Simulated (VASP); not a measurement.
# BiAs with rSCAN + D3(BJ): from relaxation to properties

What structure does BiAs take at this level, and what are its properties? The steps: full relaxation (rSCAN + D3(BJ)), second relaxation, single point with fields (rSCAN + D3(BJ)), bands along the symmetry lines (rSCAN + D3(BJ)), total and projected DOS (rSCAN + D3(BJ)), vibrations at Γ (rSCAN + D3(BJ)) and independent-particle dielectric function (rSCAN + D3(BJ)). The cell is invented: it takes the structure of COD entry 9008845, GaAs (space group 216 there), with some of its atoms replaced by other elements, volume scaled by an estimate. It may not be a known or stable phase. Left out of this account: 1 further run (relaxation: it shows nothing beyond the runs told).

Main program and level: VASP 6.6.1; rSCAN with D3(BJ); plane waves and PAW (Bi_d, As); invented cell.

### 1. The structure

Before any relaxation, the start is as follows. Symmetry: F-43m, No. 216, cubic system. The conventional cell has a = 6.121 Å, b = 6.121 Å, c = 6.121 Å, α = 90.00°, β = 90.00°, γ = 90.00°. Nearest to Bi lie 4 As at 2.65 Å. As has 4 Bi at 2.65 Å nearest. It derives from GaAs. it takes the structure of COD entry 9008845, GaAs (space group 216 there), with some of its atoms replaced by other elements, volume scaled by an estimate. Farther neighbours are not listed.

### 2. Full relaxation (rSCAN + D3(BJ))

The start need not lie at this functional's minimum. ISIF = 3 frees volume, shape and positions, and EDIFFG sets the threshold on forces and stress at which the search stops. A dispersion term adds the long-range attraction that semilocal functionals lack. D3 with Becke-Johnson damping keeps a finite attraction at short range.

The input, INCAR:

```
SYSTEM = BiAs
PREC = Accurate
ENCUT = 400
EDIFF = 1E-06
NELM = 100
ISMEAR = -1
SIGMA = 0.05
LREAL = .FALSE.
ALGO = Normal
METAGGA = RSCAN
IVDW = 12
VDW_S6 = 1
VDW_S8 = 1.08859014
VDW_A1 = 0.47023427
VDW_A2 = 5.73408312
LASPH = .TRUE.
LORBIT = 11
LWAVE = .FALSE.
LCHARG = .FALSE.
IBRION = 2
NSW = 60
ISIF = 3
EDIFFG = -0.01
```

The input, POSCAR:

```
BiAs
1.0
    0.0000000000      3.0605250000      3.0605250000
    3.0605250000      0.0000000000      3.0605250000
    3.0605250000      3.0605250000      0.0000000000
Bi As
1 1
Direct
    0.0000000000      0.0000000000      0.0000000000
    0.2500000000      0.2500000000      0.2500000000
```

The input, KPOINTS:

```
Automatic mesh
0
Gamma
6 6 6
0 0 0
```

Potentials, in the order of the species: Bi_d and As (PBE family, release 64).

Command:

```sh
> mpirun -np 1 vasp_std
```

What it wrote:

```text
[banner, memory and clock lines left out]
running    1 mpi-ranks, on    1 nodes
 distrk:  each k-point on    1 cores,    1 groups
 distr:  one band on    1 cores,    1 groups

 POSCAR found type information on POSCAR BiAs
 POSCAR found :  2 types and       2 ions
|                                                                             |
|               ----> ADVICE to this user running VASP <----                  |
|                                                                             |
|     You enforced a specific xc type in the INCAR file but a different       |
|     [... a line on the potential file left out ...]
|     I HOPE YOU KNOW WHAT YOU ARE DOING!                                     |
|                                                                             |

 LDA part: xc-table for (None), standard interpolation
 POSCAR, INCAR and KPOINTS ok, starting setup
 FFT: planning ... GRIDC
 FFT: planning ... GRID_SOFT
 FFT: planning ... GRID
 WAVECAR not read
 entering main loop
       N       E                     dE             d eps       ncg     rms          rms(c)
DAV:   1     0.249254723940E+02    0.24925E+02   -0.90321E+03   448   0.122E+03
DAV:   2    -0.120349507258E+03   -0.14527E+03   -0.14357E+03   490   0.339E+02
DAV:   3    -0.129908799551E+03   -0.95593E+01   -0.94357E+01   618   0.987E+01
DAV:   4    -0.130103294755E+03   -0.19450E+00   -0.19444E+00   506   0.163E+01
DAV:   5    -0.130110861444E+03   -0.75667E-02   -0.75664E-02   648   0.280E+00    0.329E+00
DAV:   6    -0.125845302567E+03    0.42656E+01   -0.11441E+00   544   0.189E+01    0.193E+00
DAV:   7    -0.125830079561E+03    0.15223E-01   -0.20198E-01   508   0.343E+00    0.104E+00
DAV:   8    -0.125831739201E+03   -0.16596E-02   -0.88642E-03   590   0.108E+00    0.501E-01
DAV:   9    -0.125832654896E+03   -0.91570E-03   -0.29372E-03   534   0.518E-01    0.739E-02
DAV:  10    -0.125832508600E+03    0.14630E-03   -0.49599E-04   550   0.326E-01    0.231E-02
DAV:  11    -0.125832531838E+03   -0.23239E-04   -0.78277E-05   500   0.115E-01    0.140E-02
DAV:  12    -0.125832528514E+03    0.33249E-05   -0.14312E-05   592   0.589E-02    0.513E-03
DAV:  13    -0.125832528906E+03   -0.39204E-06   -0.26282E-06   326   0.199E-02
   1 F= -.12633627E+03 E0= -.12633303E+03  d E =-.126336E+03
 curvature:   0.00 expect dE= 0.000E+00 dE for cont linesearch  0.000E+00
 trial: gam= 0.00000 g(F)=  0.669E-46 g(S)=  0.267E+01 ort = 0.000E+00 (trialstep = 0.100E+01)
 search vector abs. value=  0.267E+01
 bond charge predicted
       N       E                     dE             d eps       ncg     rms          rms(c)
DAV:   1    -0.150028320814E+03   -0.24196E+02   -0.11465E+03   562   0.798E+02    0.239E+01
DAV:   2    -0.132721725140E+03    0.17307E+02   -0.54244E+01   496   0.972E+01    0.124E+01
DAV:   3    -0.126470109164E+03    0.62516E+01   -0.29557E+01   538   0.717E+01    0.268E+00
DAV:   4    -0.126390135918E+03    0.79973E-01   -0.11626E+00   520   0.118E+01    0.113E+00
DAV:   5    -0.126374120549E+03    0.16015E-01   -0.91139E-02   498   0.203E+00    0.509E-01
DAV:   6    -0.126374664465E+03   -0.54392E-03   -0.25481E-02   586   0.169E+00    0.290E-01
DAV:   7    -0.126373639497E+03    0.10250E-02   -0.16216E-02   544   0.201E+00    0.151E-01
DAV:   8    -0.126373252102E+03    0.38739E-03   -0.25683E-03   550   0.733E-01    0.264E-02
DAV:   9    -0.126373292908E+03   -0.40806E-04   -0.14588E-04   502   0.173E-01    0.126E-02
DAV:  10    -0.126373288767E+03    0.41408E-05   -0.18597E-05   672   0.497E-02    0.318E-03
DAV:  11    -0.126373288454E+03    0.31349E-06   -0.76249E-07   344   0.725E-03
   2 F= -.12670343E+03 E0= -.12670158E+03  d E =-.367160E+00
[... from here on, the cycles between the ionic steps are left out ...]
   3 F= -.12698914E+03 E0= -.12698721E+03  d E =-.652867E+00
   4 F= -.12698914E+03 E0= -.12698719E+03  d E =-.652868E+00
   5 F= -.12698914E+03 E0= -.12698720E+03  d E =-.136906E-05
   6 F= -.12698914E+03 E0= -.12698720E+03  d E =-.620325E-05
   7 F= -.12698914E+03 E0= -.12698720E+03  d E =0.152009E-06
   8 F= -.12698914E+03 E0= -.12698720E+03  d E =0.874978E-07
   9 F= -.12698914E+03 E0= -.12698720E+03  d E =-.917871E-07
  10 F= -.12698914E+03 E0= -.12698720E+03  d E =-.454235E-06
  11 F= -.12698915E+03 E0= -.12698720E+03  d E =-.117335E-05
  12 F= -.12698915E+03 E0= -.12698720E+03  d E =-.260231E-05
  13 F= -.12698915E+03 E0= -.12698721E+03  d E =-.543575E-05
  14 F= -.12698915E+03 E0= -.12698721E+03  d E =-.104188E-04
  15 F= -.12698916E+03 E0= -.12698722E+03  d E =-.195259E-04
  16 F= -.12698918E+03 E0= -.12698724E+03  d E =-.324662E-04
  17 F= -.12698919E+03 E0= -.12698726E+03  d E =-.456101E-04
 curvature:  -0.34 expect dE=-0.169E-04 dE for cont linesearch -0.169E-04
 ZBRENT: increasing intervall
 opt :   1.1868  next Energy=  -126.989223 (dE=-0.794E-04)
 bond charge predicted
       N       E                     dE             d eps       ncg     rms          rms(c)
DAV:   1    -0.126592574122E+03   -0.15115E-02   -0.21328E-02   544   0.244E+00    0.141E-01
DAV:   2    -0.126591980751E+03    0.59337E-03   -0.11261E-03   550   0.574E-01    0.605E-02
DAV:   3    -0.126591852898E+03    0.12785E-03   -0.58408E-04   532   0.385E-01    0.794E-03
DAV:   4    -0.126591851972E+03    0.92660E-06   -0.18145E-05   484   0.423E-02    0.476E-03
DAV:   5    -0.126591851627E+03    0.34460E-06   -0.14465E-06   302   0.896E-03
  18 F= -.12698915E+03 E0= -.12698723E+03  d E =-.803404E-05
 curvature:  -0.68 expect dE=-0.187E-05 dE for cont linesearch -0.187E-05
 trial: gam= 0.00000 g(F)=  0.889E-45 g(S)=  0.276E-05 ort =-0.210E-04 (trialstep = 0.238E+00)
 search vector abs. value=  0.276E-05
 reached required accuracy - stopping structural energy minimisation
```

Run time: 8.3 min. Hardware: 1 MPI rank of AMD EPYC 7R43, shared host; peak memory 0.13 GiB.

Lines that name or quote the potential files are left out of all logs, and their timing lines are given in words.

Parts of OUTCAR (step 2):

```text
ion  position               nearest neighbor table
   1  0.000  0.000  0.000-   2 2.65   2 2.65   2 2.65   2 2.65
   2  0.250  0.250  0.250-   1 2.65   1 2.65   1 2.65   1 2.65

  LATTYP: Found a face centered cubic cell.
 ALAT       =     6.1210500000

 Subroutine GETGRP returns: Found 24 space group operations
 (whereof 24 operations were pure point group operations)

The static configuration has the point symmetry T_d .

 Found     16 irreducible k-points:

   k-points           NKPTS =     16   k-points in BZ     NKDIM =     16   number of bands    NBANDS=     14

   dimension x,y,z NGX =    28 NGY =   28 NGZ =   28
   dimension x,y,z NGXF=    56 NGYF=   56 NGZF=   56

   ENCUT  =  400.0 eV  29.40 Ry    5.42 a.u.   7.06  7.06  7.06*2*pi/ulx,y,z

   NELECT =      20.0000    total number of electrons

 k-points in reciprocal lattice and weights: Automatic mesh
   0.00000000  0.00000000  0.00000000       0.005
   0.16666667  0.00000000  0.00000000       0.037
   0.33333333  0.00000000  0.00000000       0.037
   0.50000000  0.00000000  0.00000000       0.019
   0.16666667  0.16666667  0.00000000       0.028
   0.33333333  0.16666667  0.00000000       0.111
   0.50000000  0.16666667  0.00000000       0.111
  -0.33333333  0.16666667  0.00000000       0.111
  -0.16666667  0.16666667  0.00000000       0.056
[...]
-0.33333333  0.33333333  0.16666667       0.111
  -0.33333333  0.50000000  0.16666667       0.056

 Edisp (eV)   -0.39813

 average (electrostatic) potential at core
       1-114.0965       2 -55.4474

 E-fermi :   3.7948

 k-point     1 :       0.0000    0.0000    0.0000
  band No.  band energies     occupation
    ...
      6     -10.0432      2.00000
      7      -3.3160      2.00000
      8       1.8645      2.00000
      9       1.8645      2.00000
     10       1.8645      2.00000
     11       4.6009      0.00000
     12       4.6009      0.00000
     13       4.6009      0.00000
     14       7.8905      0.00000

 k-point     2 :       0.1667    0.0000    0.0000
  band No.  band energies     occupation
    ...
      6      -9.8251      2.00000
      7      -4.0031      2.00000
      8       1.5642      2.00000
      9       1.5642      2.00000
     10       1.6753      2.00000
     11       5.0306      0.00000
     12       5.0306      0.00000
     13       5.0761      0.00000
     14       8.9872      0.00000

 k-point     3 :       0.3333    0.0000    0.0000
  band No.  band energies     occupation
    ...
      6      -9.2540      2.00000
      7      -5.3284      2.00000
      8       1.1282      2.00000
      9       1.1282      2.00000
     10       1.2076      2.00000
     11       5.6120      0.00000
     12       5.6120      0.00000
     13       6.7288      0.00000
     14       9.7067      0.00000

 Edisp (eV)   -0.39730

  Total      -0.00618    -0.00618    -0.00618    -0.00000    -0.00000    -0.00000
  in kB      -0.13665    -0.13665    -0.13665    -0.00000    -0.00000    -0.00000
  external pressure =       -0.14 kB  Pullay stress =        0.00 kB

  energy-cutoff  :      400.00
  volume of cell :       72.44
      direct lattice vectors                 reciprocal lattice vectors
     0.000000000  3.308620525  3.308620525    -0.151120383  0.151120383  0.151120383
     3.308620525 -0.000000000  3.308620525     0.151120383 -0.151120383  0.151120383
     3.308620525  3.308620525 -0.000000000     0.151120383  0.151120383 -0.151120383

 POSITION                                       TOTAL-FORCE (eV/Angst)
 -----------------------------------------------------------------------------------
      0.00000      0.00000      0.00000        -0.000000     -0.000000     -0.000000
      1.65431      1.65431      1.65431         0.000000      0.000000      0.000000
 -----------------------------------------------------------------------------------
    total drift:                                0.000000      0.000000      0.000000

  FREE ENERGIE OF THE ION-ELECTRON SYSTEM (eV)
  ---------------------------------------------------
  free  energy   TOTEN  =      -126.9891519991 eV

  energy  without entropy=     -126.9853007686  energy(sigma->0) =     -126.98722638

 reached required accuracy - stopping structural energy minimisation

 total charge
# of ion       s       p       d       tot
------------------------------------------
    1        1.547   1.239   9.912  12.698
    2        1.289   1.424   0.021   2.734
--------------------------------------------------
tot          2.835   2.663   9.933  15.431

[... 3 further parts left out ...]
```

CONTCAR:

```
BiAs
   1.00000000000000
     0.0000000000000000    3.3086205246989273    3.3086205246989273
     3.3086205246989273   -0.0000000000000000    3.3086205246989273
     3.3086205246989273    3.3086205246989273   -0.0000000000000000
  Bi              As
     1     1
Direct
     0.0000000000000000    0.0000000000000000    0.0000000000000000
     0.2500000000000000    0.2500000000000000    0.2500000000000000
```

The k-mesh is coarse for a metal. The PAW data sets were made with PBE, which is usual practice but a small mismatch for other functionals. After so large a change of volume the plane waves of the start cell no longer fit, so the final stress carries a basis-set error. The run keeps the 24 symmetry operations of its start, so it cannot find a distortion of lower symmetry.

The steps of the relaxation:

```tsv
step	energy less that of the first step (eV)	largest force (eV/Å)	pressure (GPa)	volume (Å³)
1	0.0000	0.0000	16.98	57.33
2	-0.3672	0.0000	-5.49	86.43
3	-0.6529	0.0000	-0.11	72.46
4	-0.6529	0.0000	0.13	72.14
5	-0.6529	0.0000	0.12	72.14
6	-0.6529	0.0000	0.10	72.15
7	-0.6529	0.0000	0.10	72.15
8	-0.6529	0.0000	0.10	72.15
9	-0.6529	0.0000	0.10	72.15
10	-0.6529	0.0000	0.10	72.15
11	-0.6529	0.0000	0.10	72.15
12	-0.6529	0.0000	0.11	72.15
13	-0.6529	0.0000	0.12	72.16
14	-0.6529	0.0000	0.09	72.17
15	-0.6529	0.0000	0.09	72.18
16	-0.6529	0.0000	0.08	72.22
17	-0.6529	0.0000	0.06	72.29
18	-0.6529	0.0000	-0.01	72.44
```

```tsv
conventional cell, symmetrised	before	after	change
a (Å)	6.121	6.617	+8.1 %
b (Å)	6.121	6.617	+8.1 %
c (Å)	6.121	6.617	+8.1 %
volume (Å³/atom)	28.67	36.22	+26.3 %
```

Final coordinates:

```xyz
2
Lattice="0.0000 3.3086 3.3086 3.3086 0.0000 3.3086 3.3086 3.3086 0.0000" Properties=species:S:1:pos:R:3 pbc="T T T"
Bi    0.0000    0.0000    0.0000
As    1.6543    1.6543    1.6543
```

Numbers from this step:

- electrons: 20
- bands: 14
- irreducible k-points: 16
- symmetry operations: 24
- free energy (TOTEN): -126.9892 eV
- energy at zero smearing: -126.9872 eV
- Fermi energy: 3.795 eV
- pressure: -0.01367 GPa
- metallic: yes
- SCF cycles over all ionic steps: 80

It ends with forces that vanish by symmetry and a pressure of -0.01 GPa.

(Continued in part 2 of 4.)

[Lines on the potential files, build, host, timing and source positions are cut from VASP's logs without a mark.]

[Logs are printed without paths, hosts, clocks, repeated set-up lines and the standing remarks that a program may print on its own settings, such as how far it seeks lower states.]

[Hosts, paths, dates, database ids (printed as entryN), source tags and the programs' standing remarks are cut or masked in the printed files.]

[A measured line is paired with the nearest computed mode of its activity, which favours agreement.]

[In band tables of VASP the shares of atoms and orbitals are scaled to a sum of 1 inside the atoms' spheres.]
